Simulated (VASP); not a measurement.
## A point defect in a supercell of TaAgS3

Aim: the formation energy and local structure of a point defect in TaAgS3. The start is a cell from a database of measured crystal structures.

Program: VASP 6.6.1. Level of theory: PBEsol; plane waves and PAW (Ta, Ag, S). Results are calculated unless marked as measured.

### 1. The host crystal

Symmetry: Cmc2_1, No. 36, orthorhombic system. Conventional cell: a = 3.376 Å, b = 14.061 Å, c = 7.749 Å, α = 90.00°, β = 90.00°, γ = 90.00°. Nearest to Ta lie 8 S at 2.49 to 2.71 Å. Nearest to Ag lie 6 S at 2.38 to 3.08 Å. S has 3 Ta at 2.53 to 2.71 Å and 1 S at 2.71 Å and 2 Ag at 2.92 Å nearest. S has 3 Ta at 2.49 to 2.66 Å and 1 S at 2.71 Å and 2 Ag at 3.08 Å nearest. Nearest to S lie 2 Ag at 2.38 to 2.53 Å and 2 Ta at 2.50 Å. Farther neighbours and most contacts between anions are not listed.

As a file:

```cif
data_structure
_symmetry_space_group_name_H-M 'Cmc2_1'
_symmetry_Int_Tables_number 36
_cell_length_a 3.3755
_cell_length_b 14.0608
_cell_length_c 7.7486
_cell_angle_alpha 90.000
_cell_angle_beta 90.000
_cell_angle_gamma 90.000
_cell_volume 367.77
loop_
_atom_site_label
_atom_site_type_symbol
_atom_site_symmetry_multiplicity
_atom_site_Wyckoff_symbol
_atom_site_fract_x
_atom_site_fract_y
_atom_site_fract_z
_atom_site_occupancy
Ta1 Ta 4 a 0.50000 0.23790 0.48800 1
Ag1 Ag 4 a 0.00000 0.00200 0.75000 1
S1 S 4 a 0.00000 0.33200 0.31400 1
S2 S 4 a 0.00000 0.32500 0.66400 1
S3 S 4 a 0.00000 0.10700 0.48500 1
```

### 2. The host at zero pressure

Cell and atoms are relaxed first, so that later runs start from this functional's own cell.

File INCAR:

```
SYSTEM = TaAgS3
PREC = Normal
ENCUT = 400
EDIFF = 1E-05
NELM = 120
ISMEAR = 0
SIGMA = 0.05
LREAL = Auto
ALGO = Fast
GGA = PS
NBANDS = 44
LASPH = .TRUE.
LORBIT = 11
LWAVE = .FALSE.
LCHARG = .FALSE.
KPAR = 4
IBRION = 2
NSW = 40
ISIF = 3
EDIFFG = -0.03
POTIM = 0.4
```

File POSCAR:

```
TaAgS3
1.0
    1.6877500000     -7.0304000000      0.0000000000
    1.6877500000      7.0304000000      0.0000000000
    0.0000000000      0.0000000000      7.7486000000
Ta Ag S
2 2 6
Direct
    0.2621000000      0.7379000000      0.5120000000
    0.7379000000      0.2621000000      0.0120000000
    0.9980000000      0.0020000000      0.2500000000
    0.0020000000      0.9980000000      0.7500000000
    0.6680000000      0.3320000000      0.6860000000
    0.3320000000      0.6680000000      0.1860000000
    0.6750000000      0.3250000000      0.3360000000
    0.3250000000      0.6750000000      0.8360000000
    0.8930000000      0.1070000000      0.5150000000
    0.1070000000      0.8930000000      0.0150000000
```

File KPOINTS:

```
Automatic mesh
0
Gamma
5 5 2
0 0 0
```

PAW data sets: Ta, Ag and S (PBE family, release 64).

Run with:

```sh
$ mpirun -np 4 vasp_std
```

Log:

```text
[banner, memory and clock lines left out]
running    4 mpi-ranks, on    1 nodes
 distrk:  each k-point on    1 cores,    4 groups
 distr:  one band on    1 cores,    1 groups

 POSCAR found type information on POSCAR TaAgS
 POSCAR found :  3 types and      10 ions
|                                                                             |
|               ----> ADVICE to this user running VASP <----                  |
|                                                                             |
|     You enforced a specific xc type in the INCAR file but a different       |
|     [... a line on the potential file left out ...]
|     I HOPE YOU KNOW WHAT YOU ARE DOING!                                     |
|                                                                             |

 LDA part: xc-table for (Slater+PW92), standard interpolation
 POSCAR, INCAR and KPOINTS ok, starting setup
 FFT: planning ... GRIDC
 FFT: planning ... GRID_SOFT
 FFT: planning ... GRID
 WAVECAR not read
 entering main loop
       N       E                     dE             d eps       ncg     rms          rms(c)
DAV:   1     0.315682667218E+03    0.31568E+03   -0.26794E+04  1584   0.113E+03
DAV:   2    -0.434574741980E+02   -0.35914E+03   -0.34562E+03  1888   0.243E+02
DAV:   3    -0.691462775269E+02   -0.25689E+02   -0.25344E+02  1984   0.640E+01
DAV:   4    -0.697440574766E+02   -0.59778E+00   -0.59417E+00  2008   0.108E+01
DAV:   5    -0.697615840569E+02   -0.17527E-01   -0.17493E-01  2004   0.175E+00    0.300E+01
RMM:   6    -0.652518858455E+02    0.45097E+01   -0.13526E+01  1595   0.127E+01    0.161E+01
RMM:   7    -0.651740566384E+02    0.77829E-01   -0.37531E+00  1630   0.618E+00    0.629E+00
RMM:   8    -0.651680563991E+02    0.60002E-02   -0.67160E-01  1632   0.299E+00    0.147E+00
RMM:   9    -0.651665716392E+02    0.14848E-02   -0.17607E-01  1654   0.162E+00    0.451E-01
RMM:  10    -0.651669288238E+02   -0.35718E-03   -0.46725E-02  1731   0.697E-01    0.208E-01
RMM:  11    -0.651672942755E+02   -0.36545E-03   -0.76534E-03  1632   0.323E-01    0.159E-01
RMM:  12    -0.651673217649E+02   -0.27489E-04   -0.33956E-03  1673   0.202E-01    0.718E-02
RMM:  13    -0.651673606833E+02   -0.38918E-04   -0.83005E-04  1599   0.112E-01    0.505E-02
RMM:  14    -0.651673270153E+02    0.33668E-04   -0.29590E-04  1761   0.519E-02    0.189E-02
RMM:  15    -0.651673266122E+02    0.40310E-06   -0.53194E-05  1278   0.241E-02
   1 F= -.65167327E+02 E0= -.65166017E+02  d E =-.651673E+02
 curvature:   0.00 expect dE= 0.000E+00 dE for cont linesearch  0.000E+00
 trial: gam= 0.00000 g(F)=  0.139E+00 g(S)=  0.683E-01 ort = 0.000E+00 (trialstep = 0.100E+01)
 search vector abs. value=  0.207E+00
 bond charge predicted
       N       E                     dE             d eps       ncg     rms          rms(c)
DAV:   1    -0.656191252884E+02   -0.45180E+00   -0.17394E+01  1704   0.207E+01    0.496E+00
RMM:   2    -0.653327203203E+02    0.28640E+00   -0.19640E+00  1584   0.684E+00    0.220E+00
RMM:   3    -0.653091112657E+02    0.23609E-01   -0.18237E-01  1585   0.196E+00    0.982E-01
RMM:   4    -0.653027567905E+02    0.63545E-02   -0.59745E-02  1591   0.997E-01    0.648E-01
RMM:   5    -0.653028747842E+02   -0.11799E-03   -0.13810E-02  1607   0.497E-01    0.224E-01
RMM:   6    -0.653031275513E+02   -0.25277E-03   -0.41814E-03  1715   0.224E-01    0.163E-01
RMM:   7    -0.653032019778E+02   -0.74427E-04   -0.76416E-04  1611   0.105E-01    0.354E-02
RMM:   8    -0.653032082103E+02   -0.62325E-05   -0.29300E-04  1670   0.564E-02    0.296E-02
RMM:   9    -0.653032114590E+02   -0.32487E-05   -0.56912E-05  1306   0.267E-02
   2 F= -.65303211E+02 E0= -.65302408E+02  d E =-.135885E+00
[... from here on, the cycles between the ionic steps are left out ...]
   3 F= -.65312334E+02 E0= -.65311610E+02  d E =-.145007E+00
   4 F= -.65355547E+02 E0= -.65354950E+02  d E =-.432137E-01
   5 F= -.65357484E+02 E0= -.65356879E+02  d E =-.451498E-01
   6 F= -.65365266E+02 E0= -.65364682E+02  d E =-.778262E-02
   7 F= -.65368180E+02 E0= -.65367588E+02  d E =-.106962E-01
   8 F= -.65372597E+02 E0= -.65371887E+02  d E =-.441771E-02
   9 F= -.65372704E+02 E0= -.65371970E+02  d E =-.452448E-02
  10 F= -.65374294E+02 E0= -.65373430E+02  d E =-.158970E-02
  11 F= -.65374405E+02 E0= -.65373563E+02  d E =-.170037E-02
  12 F= -.65374984E+02 E0= -.65374115E+02  d E =-.579788E-03
  13 F= -.65375029E+02 E0= -.65374155E+02  d E =-.624351E-03
  14 F= -.65375378E+02 E0= -.65374497E+02  d E =-.348949E-03
  15 F= -.65375434E+02 E0= -.65374552E+02  d E =-.405031E-03
 curvature:  -0.91 expect dE=-0.216E-03 dE for cont linesearch -0.237E-04
 ZBRENT: increasing intervall
 opt :   2.2936  next Energy=   -65.375489 (dE=-0.460E-03)
 bond charge predicted
       N       E                     dE             d eps       ncg     rms          rms(c)
DAV:   1    -0.653755136778E+02   -0.80421E-04   -0.42673E-02  1624   0.787E-01    0.746E-02
RMM:   2    -0.653754961853E+02    0.17492E-04   -0.57189E-04  1584   0.130E-01    0.321E-02
RMM:   3    -0.653754966998E+02   -0.51442E-06   -0.74494E-05  1502   0.418E-02
  16 F= -.65375497E+02 E0= -.65374612E+02  d E =-.467724E-03
 curvature:  -2.12 expect dE=-0.801E-03 dE for cont linesearch -0.406E-06
 trial: gam= 1.29635 g(F)=  0.154E-03 g(S)=  0.224E-03 ort =-0.927E-05 (trialstep = 0.600E+00)
 search vector abs. value=  0.111E-02
 reached required accuracy - stopping structural energy minimisation
```

Elapsed: 8.8 min, on 4 MPI ranks of Intel Xeon Platinum 8259CL at 2.50GHz (Skylake/Cascade Lake), shared host; peak memory 1.1 GiB; 35 min of CPU time.

Lines that name or quote the potential files are left out of all logs, and their timing lines are given in words.

Parts of OUTCAR (step 2):

```text
ion  position               nearest neighbor table
   1  0.262  0.738  0.512-   7 2.49   7 2.49   9 2.50   9 2.50   5 2.53   5 2.53   8 2.66   6 2.71

  LATTYP: Found a base centered orthorhombic cell.
 ALAT       =     3.3755000000
 B/A-ratio  =     4.1655458451
 C/A-ratio  =     2.2955414013

 Subroutine GETGRP returns: Found  4 space group operations
 (whereof  2 operations were pure point group operations)

The static configuration has the point symmetry C_1h.
 The point group associated with its full space group is C_2v.

 Found     18 irreducible k-points:

   k-points           NKPTS =     18   k-points in BZ     NKDIM =     18   number of bands    NBANDS=     44

   dimension x,y,z NGX =    36 NGY =   36 NGZ =   40
   dimension x,y,z NGXF=    72 NGYF=   72 NGZF=   80

   ENCUT  =  400.0 eV  29.40 Ry    5.42 a.u.  11.79 11.79 12.64*2*pi/ulx,y,z

   NELECT =      68.0000    total number of electrons

 k-points in reciprocal lattice and weights: Automatic mesh
   0.00000000  0.00000000  0.00000000       0.020
   0.20000000 -0.00000000  0.00000000       0.080
   0.40000000  0.00000000  0.00000000       0.080
   0.20000000  0.20000000  0.00000000       0.040
   0.40000000  0.20000000  0.00000000       0.080
  -0.40000000  0.20000000  0.00000000       0.080
  -0.20000000  0.20000000  0.00000000       0.040
   0.40000000  0.40000000  0.00000000       0.040
  -0.40000000  0.40000000  0.00000000       0.040
[...]
0.40000000  0.40000000  0.50000000       0.040
  -0.40000000  0.40000000  0.50000000       0.040

 average (electrostatic) potential at core
       1 -35.6758       2 -35.6758       3 -71.9445       4 -71.9445       5 -85.3329
       6 -85.3329       7 -85.3019       8 -85.3019       9 -85.3317      10 -85.3317

 E-fermi :   6.5091

 k-point     1 :       0.0000    0.0000    0.0000
  band No.  band energies     occupation
    ...
     31       5.3255      2.00000
     32       5.9647      2.00000
     33       6.1901      2.00000
     34       6.2084      2.00000
     35       6.3587      1.99998
     36       6.6290      0.00070
     37       7.1126      0.00000
     38       8.2053      0.00000
     39       8.2885      0.00000
     40       9.5814      0.00000
    ...

 k-point     2 :       0.2000   -0.0000    0.0000
  band No.  band energies     occupation
    ...
     30       4.9668      2.00000
     31       5.0759      2.00000
     32       5.1768      2.00000
     33       5.6348      2.00000
     34       5.9179      2.00000
     35       6.9353      0.00000
     36       7.4269      0.00000
     37       7.5973      0.00000
     38       9.0086      0.00000
     39       9.1651      0.00000
    ...

 k-point     3 :       0.4000    0.0000    0.0000
  band No.  band energies     occupation
    ...
     30       4.3637      2.00000
     31       4.6712      2.00000
     32       5.2259      2.00000
     33       5.3433      2.00000
     34       5.4954      2.00000
     35       7.7309      0.00000
     36       8.4048      0.00000
     37       8.9269      0.00000
     38       8.9558      0.00000
     39       9.2145      0.00000
    ...

  Total        0.1218238      0.1543388      0.1388480      0.0000000      0.0000000      0.0000000
  in kB        1.0946378      1.3867988      1.2476079      0.0000000      0.0000000      0.0000000
  external PRESSURE =       1.2430148 kB  Pullay stress =       0.0000000 kB

  energy-cutoff  :      400.00
  volume of cell :      178.31
      direct lattice vectors                 reciprocal lattice vectors
     1.667508328 -6.947720680  0.000000000     0.299848577 -0.071966048  0.000000000
     1.667508328  6.947720680  0.000000000     0.299848577  0.071966048  0.000000000
     0.000000000  0.000000000  7.695410738     0.000000000  0.000000000  0.129947580

 POSITION                                       TOTAL-FORCE (eV/Angst)
 -----------------------------------------------------------------------------------
      1.66751      3.30382      3.92897         0.000000      0.004419      0.019160
      1.66751     -3.30382      0.08127         0.000000     -0.004419      0.019160
      1.66751     -6.91166      1.97283         0.000000     -0.018821      0.012242
      1.66751      6.91166      5.82054         0.000000      0.018821      0.012242
      1.66751     -2.38476      5.32834         0.000000      0.019929     -0.004735
      1.66751      2.38476      1.48063         0.000000     -0.019929     -0.004735
      1.66751     -2.38182      2.53328         0.000000      0.011438     -0.011025
      1.66751      2.38182      6.38099         0.000000     -0.011438     -0.011025
      1.66751     -5.52358      3.92832         0.000000     -0.013667     -0.015642
      1.66751      5.52358      0.08062         0.000000      0.013667     -0.015642
 -----------------------------------------------------------------------------------
    total drift:                                0.000006      0.000000      0.005433

  FREE ENERGIE OF THE ION-ELECTRON SYSTEM (eV)
  ---------------------------------------------------
  free  energy   TOTEN  =       -65.3754966998 eV

  energy  without entropy=      -65.3737268949  energy(sigma->0) =      -65.37461180

 reached required accuracy - stopping structural energy minimisation

 total charge
# of ion       s       p       d       tot
------------------------------------------
    1        0.547   0.812   3.291   4.650
    2        0.547   0.812   3.291   4.650
    3        0.377   0.252   9.224   9.853
    4        0.377   0.252   9.224   9.853
    5        1.352   2.331   0.000   3.683
    6        1.352   2.331   0.000   3.683
    7        1.353   2.328   0.000   3.681
    8        1.353   2.328   0.000   3.681
    9        1.322   2.387   0.000   3.709
   10        1.322   2.387   0.000   3.709
--------------------------------------------------
tot          9.901  16.221  25.030  51.152

[... 3 further parts left out ...]
```

The k-mesh is coarse for a metal. The PAW data sets were made with PBE, which is usual practice but a small mismatch for other functionals. The data set Ta keeps the semicore shell frozen, which is cheaper and a little less accurate. The run keeps the 4 symmetry operations of its start, so it cannot find a distortion of lower symmetry.

Relaxation path:

```
step  energy less that of the first step (eV)  largest force (eV/Å)  pressure (GPa)  volume (Å³)
   1                                   0.0000                0.7323           -2.09       183.88
   2                                  -0.1359                0.5328            0.90       178.82
   3                                  -0.1450                0.4858            1.93       177.26
   4                                  -0.1882                0.2422           -0.42       179.44
   5                                  -0.1902                0.1888           -0.03       179.06
   6                                  -0.1979                0.1383           -0.17       179.11
   7                                  -0.2009                0.1521           -0.32       179.15
   8                                  -0.2053                0.0845            0.29       178.27
   9                                  -0.2054                0.0843            0.35       178.15
  10                                  -0.2070                0.0706           -0.19       178.70
  11                                  -0.2071                0.0528           -0.07       178.58
  12                                  -0.2077                0.0462           -0.03       178.52
  13                                  -0.2077                0.0507           -0.03       178.51
  14                                  -0.2081                0.0342            0.08       178.40
  15                                  -0.2081                0.0323            0.09       178.37
  16                                  -0.2082                0.0225            0.12       178.31
```

```
conventional cell, symmetrised  before   after  change
                         a (Å)   3.376   3.335  -1.2 %
                         b (Å)  14.061  13.895  -1.2 %
                         c (Å)   7.749   7.695  -0.7 %
              volume (Å³/atom)   18.39   17.83  -3.0 %
```

The atoms that moved most (Å, as changes of fractional coordinates times the final cell):

```csv
atom,dx,dy,dz,length
S7,0.000,0.050,-0.052,0.072
S8,0.000,-0.050,-0.052,0.072
S9,0.000,-0.063,-0.035,0.072
S10,0.000,0.063,-0.035,0.072
S5,0.000,-0.050,0.049,0.070
S6,0.000,0.050,0.049,0.070
Ag3,0.000,0.008,0.049,0.050
Ag4,0.000,-0.008,0.049,0.050
```

Final coordinates:

```xyz
10
Lattice="1.6675 -6.9477 0.0000 1.6675 6.9477 0.0000 0.0000 0.0000 7.6954" Properties=species:S:1:pos:R:3 pbc="T T T"
Ta    1.6675    3.3038    3.9290
Ta    1.6675   -3.3038    0.0813
Ag    1.6675   -6.9117    1.9728
Ag    1.6675    6.9117    5.8205
S     1.6675   -2.3848    5.3283
S     1.6675    2.3848    1.4806
S     1.6675   -2.3818    2.5333
S     1.6675    2.3818    6.3810
S     1.6675   -5.5236    3.9283
S     1.6675    5.5236    0.0806
```

Numbers from this step:

```yaml
electronic_cycles: 95
electrons: 68
free_energy_toten: -65.3755 eV
energy_at_zero_smearing: -65.3746 eV
fermi_energy: 6.509 eV
labelled_metallic_from_the_levels_on_this_mesh: yes
```

The run ended after 16 ionic steps, 0.208 eV below its first step, once forces and stress met EDIFFG = -0.03.

[end of part 1 of 3]

[Lines on the potential files, build, host, timing and source positions are cut from VASP's logs without a mark.]

[Logs are printed without paths, hosts, clocks, repeated set-up lines and the standing remarks that a program may print on its own settings, such as how far it seeks lower states.]

[Hosts, paths, dates, database ids (printed as entryN), source tags and the programs' standing remarks are cut or masked in the printed files.]

[In band tables of VASP the shares of atoms and orbitals are scaled to a sum of 1 inside the atoms' spheres.]

[Runs that stopped without an error message from VASP are left out.]
